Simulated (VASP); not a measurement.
SrTe (rock salt): the cohesive energy from VASP (plane waves, PAW) at several levels of theory. Atoms are spin-polarised in a large box without symmetry, with the spin fixed by Hund's rule, and may not be in the lowest state of each functional; no zero-point energy is added. Spin-orbit coupling is left out, which shifts such energies by up to tenths of an eV for the heavy elements here.

```
level       cohesive energy (eV/atom)
----------  -------------------------
LDA                              4.38
PBE                              3.76
PBEsol                           4.05
RPBE                             3.45
PBE-D3(BJ)                       4.09
HSE06                            3.84
```

The cell of the LDA run:

```xyz
2
Lattice="0.0000 3.2681 3.2681 3.2681 0.0000 3.2681 3.2681 3.2681 0.0000" Properties=species:S:1:pos:R:3 pbc="T T T"
Sr     0.0000     0.0000     0.0000
Te     3.2681     3.2681     3.2681
```

Only levels that ran to the end are used. Left out are those held back, those with too coarse a band path, GW runs whose mesh misses a band edge, hybrids' fits of cells that aren't cubic and levels without matching references; a question may draw on a part of the rest.
